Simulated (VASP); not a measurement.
# CsNdBr4 (F-43m) in VASP: notebook

Runs on CsNdBr4. Level: PBE. Tasks: single point, relaxation of cell and atoms.

Everything below comes from runs of VASP 6.6.1. Logs are shortened: lines on timing, memory, paths and dates and some standing lists are left out, and cuts for length are marked.

**1. The cell of the first run**

It takes space group F-43m (No. 216, cubic). The conventional cell has a = 11.817 Å, b = 11.817 Å, c = 11.817 Å, α = 90.00°, β = 90.00°, γ = 90.00°. Nd (site symmetry -43m) has 4 Br at 2.74 Å within 3.6 Å. Br (site symmetry 3m) has 1 Nd at 2.74 Å within 3.6 Å.

The cell was generated, and may not be a known phase.

**2. Single point, PBE**

INCAR reads:

```
SYSTEM = CsNdBr4
ALGO = Normal ; EDIFF = 1E-6
ENCUT = 600 ; GGA = PE
GGA_COMPAT = .False. ; ISIF = 2
ISMEAR = 0 ; LASPH = .True.
LCHARG = .False. ; LMAXMIX = 6
LREAL = .False. ; LWAVE = .False.
NBANDS = 34 ; NELM = 200
PREC = Accurate ; SIGMA = 0.02
```

KPOINTS reads:

```
k-points
0
Gamma
  4 4 4
  0 0 0
```

POSCAR reads:

```
CsNdBr4
1.0
    0.0000000000      5.9085270293      5.9085270293
    5.9085270293      0.0000000000      5.9085270293
    5.9085270293      5.9085270293      0.0000000000
Cs Nd Br
1 1 4
Direct
    0.7500000000      0.7500000000      0.7500000000
    0.2500000000      0.2500000000      0.2500000000
    0.1162321536      0.6513035392      0.1162321536
    0.1162321536      0.1162321536      0.1162321536
    0.6513035392      0.1162321536      0.1162321536
    0.1162321536      0.1162321536      0.6513035392
```

Potentials or basis: VASP PAW PBE potentials, release 64 (Cs_sv, Nd, Br).

Command:

```sh
cat potpaw_PBE.64/Cs_sv/POTCAR potpaw_PBE.64/Nd/POTCAR potpaw_PBE.64/Br/POTCAR > POTCAR
mpirun -np 1 vasp_std > vasp.out
```

OUTCAR:

```text
SYSTEM = CsNdBr4
   EDIFF = 1E-6
   ENCUT = 600
   GGA = PE
   ISIF = 2
   ISMEAR = 0
   LASPH = .True.
   LREAL = .False.
   NELM = 200
   PREC = Accurate

 ion  position               nearest neighbor table
   1  0.750  0.750  0.750-
   2  0.250  0.250  0.250-   4 2.74   3 2.74   5 2.74   6 2.74
   3  0.116  0.651  0.116-   2 2.74
   4  0.116  0.116  0.116-   2 2.74
   5  0.651  0.116  0.116-   2 2.74
   6  0.116  0.116  0.651-   2 2.74

  LATTYP: Found a face centered cubic cell.
 ALAT       =    11.8170540586

  Lattice vectors:

 A1 = (   0.0000000000,   5.9085270293,   5.9085270293)
 A2 = (   5.9085270293,   0.0000000000,   5.9085270293)
 A3 = (   5.9085270293,   5.9085270293,   0.0000000000)

Analysis of symmetry for initial positions (statically):
=====================================================================
 Subroutine PRICEL returns:
 Original cell was already a primitive cell.

 Routine SETGRP: Setting up the symmetry group for a
 face centered cubic supercell.

 Subroutine GETGRP returns: Found 24 space group operations
 (whereof 24 operations were pure point group operations)
 out of a pool of 48 trial point group operations.

The static configuration has the point symmetry T_d .

Analysis of symmetry for dynamics (positions and initial velocities):
=====================================================================
 Subroutine PRICEL returns:
 Original cell was already a primitive cell.

 Routine SETGRP: Setting up the symmetry group for a
 face centered cubic supercell.

 Subroutine GETGRP returns: Found 24 space group operations
 (whereof 24 operations were pure point group operations)
 out of a pool of 48 trial point group operations.

The dynamic configuration has the point symmetry T_d .

 Subroutine INISYM returns: Found 24 space group operations
 (whereof 24 operations are pure point group operations),
 and found     1 'primitive' translations

----------------------------------------------------------------------------------------

                                     Primitive cell

  volume of cell :     412.5415

  direct lattice vectors                    reciprocal lattice vectors
     0.000000000  5.908527029  5.908527029    -0.084623460  0.084623460  0.084623460
     5.908527029  0.000000000  5.908527029     0.084623460 -0.084623460  0.084623460
     5.908527029  5.908527029  0.000000000     0.084623460  0.084623460 -0.084623460

  length of vectors
     8.355919058  8.355919058  8.355919058     0.146572132  0.146572132  0.146572132

  position of ions in fractional coordinates (direct lattice)
     0.750000000  0.750000000  0.750000000
     0.250000000  0.250000000  0.250000000
     0.116232154  0.651303539  0.116232154
     0.116232154  0.116232154  0.116232154
     0.651303539  0.116232154  0.116232154
     0.116232154  0.116232154  0.651303539

  ion indices of the primitive-cell ions
   primitive index   ion index
                 1           1
                 2           2
                 3           3
                 4           4
                 5           5
                 6           6

----------------------------------------------------------------------------------------

 KPOINTS: k-points

Automatic generation of k-mesh.
 Grid dimensions read from file:
 generate k-points for:    4    4    4

 Generating k-lattice:

  Cartesian coordinates                     Fractional coordinates (reciprocal lattice)
    -0.021155865  0.021155865  0.021155865     0.250000000  0.000000000  0.000000000
     0.021155865 -0.021155865  0.021155865     0.000000000  0.250000000  0.000000000
     0.021155865  0.021155865 -0.021155865     0.000000000  0.000000000  0.250000000

  Length of vectors
     0.036643033  0.036643033  0.036643033

  Shift w.r.t. Gamma in fractional coordinates (k-lattice)
     0.000000000  0.000000000  0.000000000

 Subroutine IBZKPT returns following result:
 ===========================================

 Found      8 irreducible k-points:

 Following reciprocal coordinates:
            Coordinates               Weight
  0.000000  0.000000  0.000000      1.000000
  0.250000  0.000000  0.000000      8.000000
  0.500000  0.000000  0.000000      4.000000
  0.250000  0.250000  0.000000      6.000000
  0.500000  0.250000  0.000000     24.000000
 -0.250000  0.250000  0.000000     12.000000
  0.500000  0.500000  0.000000      3.000000
 -0.250000  0.500000  0.250000      6.000000
   k-points           NKPTS =      8   k-points in BZ     NKDIM =      8   number of bands    NBANDS=     34
   number of dos      NEDOS =    301   number of ions     NIONS =      6
   total plane-waves  NPLWV = 343000
   dimension x,y,z NGX =    70 NGY =   70 NGZ =   70
   dimension x,y,z NGXF=   140 NGYF=  140 NGZF=  140
   ions per type =               1   1   4
   NGX,Y,Z   is equivalent  to a cutoff of  13.93, 13.93, 13.93 a.u.
   NGXF,Y,Z  is equivalent  to a cutoff of  27.85, 27.85, 27.85 a.u.
 SYSTEM =  CsNdBr4
   PREC   = accura    normal or accurate (medium, high low for compatibility)
   ISTART =      0    job   : 0-new  1-cont  2-samecut
   ICHARG =      2    charge: 1-file 2-atom 10-const
   ISPIN  =      1    spin polarized calculation?
   LNONCOLLINEAR =      F non collinear calculations
   LSORBIT =      F    spin-orbit coupling
   LASPH  =      T    aspherical Exc in radial PAW
   ENCUT  =  600.0 eV  44.10 Ry    6.64 a.u.  16.69 16.69 16.69*2*pi/ulx,y,z
   NELM   =    200;   NELMIN=  2; NELMDL= -5     # of ELM steps
   EDIFF  = 0.1E-05   stopping-criterion for ELM
   LREAL  =      F    real-space projection
   EDIFFG = 0.1E-04   stopping-criterion for IOM
   NSW    =      0    number of steps for IOM
   IBRION =     -1    ionic relax: 0-MD 1-quasi-New 2-CG
   NFREE  =      0    steps in history (QN), initial steepest desc. (CG)
   ISIF   =      2    stress and relaxation
   ISYM   =      2    0-nonsym 1-usesym 2-fastsym
   POTIM  = 0.5000    time-step for ionic-motion
   TEBEG  =    0.0;   TEEND  =   0.0 temperature during run
   PSTRESS=    0.0 pullay stress
   NELECT =      51.0000    total number of electrons
   NUPDOWN=      -1.0000    fix difference up-down
   EMIN   =  10.00;   EMAX   =-10.00  energy-range for DOS
   EFERMI =   0.00;   METHOD = LEGACY
   ISMEAR =     0;   SIGMA  =   0.02  broadening in eV -4-tet -1-fermi 0-gaus
   EFERMI_NEDOS =   21; number of points for ismear=-14 and -15
   IALGO  =     38    algorithm
   IMIX   =      4    mixing-type and parameters
     AMIX     =   0.40;   BMIX     =  1.00
     AMIX_MAG =   1.60;   BMIX_MAG =  1.00
  volume/ion in A,a.u.               =      68.76       463.99
  Fermi-wavevector in a.u.,A,eV,Ry     =   0.815534  1.541137  9.049187  0.665096
  Thomas-Fermi vector in A             =   1.925640
   LORBIT       =      0    0 simple, 1 ext, 2 COOP (PROOUT), +10 PAW based schemes
   GGA     = PE    functional components
   LHFCALC =     F    Hartree Fock is set to
   AEXX    =    0.0000 exact exchange contribution
   IVDW    =     0    specifies the selected vdW correction
   LEPSILON=     F    determine dielectric tensor
   LRPA    =     F    only Hartree local field effects (RPA)
 non-spin polarized calculation
 Gauss-broadening in eV      SIGMA  =   0.02
  energy-cutoff  :      600.00
  volume of cell :      412.54
 maximum number of plane-waves:     13816
 NGX is ok and might be reduce to    70
   NGX = 33   NGY = 33   NGZ = 33

 number of electron      51.0000000 magnetization

 Free energy of the ion-electron system (eV)
  ---------------------------------------------------
  ext. energy  EPLUGINS =         0.00000000
  ---------------------------------------------------
  free energy    TOTEN  =       -21.64472478 eV

  energy without entropy =      -21.60668046  energy(sigma->0) =      -21.62570262

 E-fermi :  -1.0213     XC(G=0):  -5.3956

 val. band max:       -1.0245900191   @ k =   0.5000   0.5000   0.0000
 cond. band min:      -1.0203916898   @ k =  -0.2500   0.5000   0.2500
 fundamental gap:      0.0041983293
 Fermi energy:        -1.0212812534

 k-point     1 :       0.0000    0.0000    0.0000
  band No.  band energies     occupation
      1     -38.0810      2.00000
      2     -23.8237      2.00000
      3     -19.5286      2.00000
      4     -19.5286      2.00000
      5     -19.5286      2.00000
      6     -15.4218      2.00000
[... 26 lines left out ...]
     33       2.2716      0.00000
     34       2.2718      0.00000

 k-point     2 :       0.2500    0.0000    0.0000
  band No.  band energies     occupation
      1     -38.0810      2.00000
      2     -23.8237      2.00000
      3     -19.5291      2.00000
      4     -19.5286      2.00000
      5     -19.5286      2.00000
      6     -15.3879      2.00000
[... 26 lines left out ...]
     33       2.3137      0.00000
     34       2.3157      0.00000

 k-point     3 :       0.5000    0.0000    0.0000
  band No.  band energies     occupation
      1     -38.0810      2.00000
      2     -23.8237      2.00000
      3     -19.5297      2.00000
      4     -19.5286      2.00000
      5     -19.5286      2.00000
      6     -15.3428      2.00000
[... 26 lines left out ...]
     33       2.2371      0.00000
     34       2.3497      0.00000

 k-point     4 :       0.2500    0.2500    0.0000
  band No.  band energies     occupation
      1     -38.0810      2.00000
      2     -23.8237      2.00000
      3     -19.5293      2.00000
      4     -19.5286      2.00000
      5     -19.5286      2.00000
      6     -15.3745      2.00000
[... 26 lines left out ...]
     33       2.2559      0.00000
     34       2.4208      0.00000

 k-point     5 :       0.5000    0.2500    0.0000
  band No.  band energies     occupation
      1     -38.0810      2.00000
      2     -23.8237      2.00000
      3     -19.5298      2.00000
      4     -19.5287      2.00000
      5     -19.5286      2.00000
      6     -15.3219      2.00000
[... 26 lines left out ...]
     33       2.2848      0.00000
     34       2.4361      0.00000

 k-point     6 :      -0.2500    0.2500    0.0000
  band No.  band energies     occupation
      1     -38.0810      2.00000
      2     -23.8237      2.00000
      3     -19.5297      2.00000
      4     -19.5287      2.00000
      5     -19.5286      2.00000
      6     -15.3427      2.00000
[... 26 lines left out ...]
     33       2.3358      0.00000
     34       2.3644      0.00000

 k-point     7 :       0.5000    0.5000    0.0000
  band No.  band energies     occupation
      1     -38.0810      2.00000
      2     -23.8237      2.00000
      3     -19.5300      2.00000
      4     -19.5287      2.00000
      5     -19.5287      2.00000
      6     -15.2930      2.00000
[... 26 lines left out ...]
     33       2.3679      0.00000
     34       2.3790      0.00000

 k-point     8 :      -0.2500    0.5000    0.2500
  band No.  band energies     occupation
      1     -38.0810      2.00000
      2     -23.8237      2.00000
      3     -19.5300      2.00000
      4     -19.5287      2.00000
      5     -19.5287      2.00000
      6     -15.2930      2.00000
[... 26 lines left out ...]
     33       2.3509      0.00000
     34       2.3770      0.00000

------------------------ aborting loop because EDIFF is reached ----------------------------------------

  FORCE on cell =-STRESS in cart. coord.  units (eV):
  Direction    XX          YY          ZZ          XY          YZ          ZX
  --------------------------------------------------------------------------------------
  -------------------------------------------------------------------------------------
  Total       -0.5778747     -0.5778747     -0.5778747      0.0000000      0.0000000      0.0000000
  in kB       -2.2442776     -2.2442776     -2.2442776      0.0000000      0.0000000      0.0000000
  external PRESSURE =      -2.2442776 kB  Pullay stress =       0.0000000 kB

 VOLUME and BASIS-vectors are now :
 -----------------------------------------------------------------------------
  energy-cutoff  :      600.00
  volume of cell :      412.54
      direct lattice vectors                 reciprocal lattice vectors
     0.000000000  5.908527029  5.908527029    -0.084623460  0.084623460  0.084623460
     5.908527029  0.000000000  5.908527029     0.084623460 -0.084623460  0.084623460
     5.908527029  5.908527029  0.000000000     0.084623460  0.084623460 -0.084623460

 POSITION                                       TOTAL-FORCE (eV/Angst)
 -----------------------------------------------------------------------------------
      8.86279      8.86279      8.86279        -0.000000     -0.000000     -0.000000
      2.95426      2.95426      2.95426        -0.000000     -0.000000     -0.000000
      4.53501      1.37352      4.53501        -0.084384      0.084384     -0.084384
      1.37352      1.37352      1.37352         0.084384      0.084384      0.084384
      1.37352      4.53501      4.53501         0.084384     -0.084384     -0.084384
      4.53501      4.53501      1.37352        -0.084384     -0.084384      0.084384
 -----------------------------------------------------------------------------------
    total drift:                               -0.000000     -0.000000     -0.000000

  FREE ENERGIE OF THE ION-ELECTRON SYSTEM (eV)
  ---------------------------------------------------
  free  energy   TOTEN  =       -21.6447247802 eV

  energy  without entropy=      -21.6066804571  energy(sigma->0) =      -21.62570262
```

It took 3.6 min on 1 thread of Intel Xeon 6975P-C (Granite Rapids), shared host; peak memory 0.78 GiB.

Results:

```
Free energy            : -21.6447 eV
Pressure               : -0.2 GPa
Largest force          : 0.146 eV/Å
Band gap on the k mesh : zero (an odd number of electrons rules out a gap without spin polarisation)
```

Forces on the atoms (eV/Å):
```
Cs   0.000  0.000  0.000
Nd   0.000  0.000  0.000
Br  -0.084  0.084 -0.084
Br   0.084  0.084  0.084
Br   0.084 -0.084 -0.084
Br  -0.084 -0.084  0.084
```

Caveat: spin-orbit coupling is left out, which moves the levels of the heavy elements; an odd number of electrons without spin polarisation forces a metal; a magnetic or distorted state may lie lower; the run has no spin polarisation; semilocal functionals describe open f shells poorly, which spoils levels, moments and volumes.

**3. Single point, PBE**

INCAR reads:

```
  PREC = Accurate
  ENCUT = 600
  EDIFF = 1E-6
  ISMEAR = 0
  SIGMA = 0.02
  LREAL = F
  LASPH = T
  NELM = 200
  ALGO = Normal
  ISIF = 2
  LWAVE = F
  LCHARG = T
  GGA = PE
  LELF = T
  LVHAR = T
  NBANDS = 34
  GGA_COMPAT = F
  LMAXMIX = 6
```

KPOINTS reads:

```
Automatic mesh
0
Gamma
  4 4 4
```

POSCAR is that of step 2.

Potentials or basis: VASP PAW PBE potentials, release 64 (Cs_sv, Nd, Br).

Command:

```sh
cat potpaw_PBE.64/Cs_sv/POTCAR potpaw_PBE.64/Nd/POTCAR potpaw_PBE.64/Br/POTCAR > POTCAR
mpirun -np 1 vasp_std > vasp.out
```

Wall time 3.7 min (1 thread of Intel Xeon 6975P-C (Granite Rapids), shared host); peak memory 0.78 GiB.

It converged, with:

```yaml
Free_energy: -21.6447 eV
Pressure: -0.2 GPa
Largest_force: 0.146 eV/Å
Band_gap_on_the_k_mesh: zero (an odd number of electrons rules out a gap without spin polarisation)
```

Forces on the atoms (eV/Å):
```
Cs   0.000  0.000  0.000
Nd   0.000  0.000  0.000
Br  -0.084  0.084 -0.084
Br   0.084  0.084  0.084
Br   0.084 -0.084 -0.084
Br  -0.084 -0.084  0.084
```

Levels at points of the mesh, in eV from the Fermi level:
```csv
k point,band 21,band 22,band 23,band 24,band 25,band 26,band 27,band 28,band 29,band 30
"(0.00, 0.00, 0.00)",-2.43,-1.93,-1.93,-1.93,-0.02,0.01,0.01,0.01,0.23,0.23
"(0.50, 0.00, 0.00)",-2.22,-2.15,-2.15,-1.93,-0.01,0.00,0.01,0.01,0.20,0.20
"(0.50, 0.50, 0.00)",-2.12,-2.12,-2.03,-2.03,0.00,0.00,0.01,0.01,0.20,0.20
```

Caveat: spin-orbit coupling is left out, which moves the levels of the heavy elements; an odd number of electrons without spin polarisation forces a metal; a magnetic or distorted state may lie lower; the run has no spin polarisation; semilocal functionals describe open f shells poorly, which spoils levels, moments and volumes.

[end of part 1 of 2]
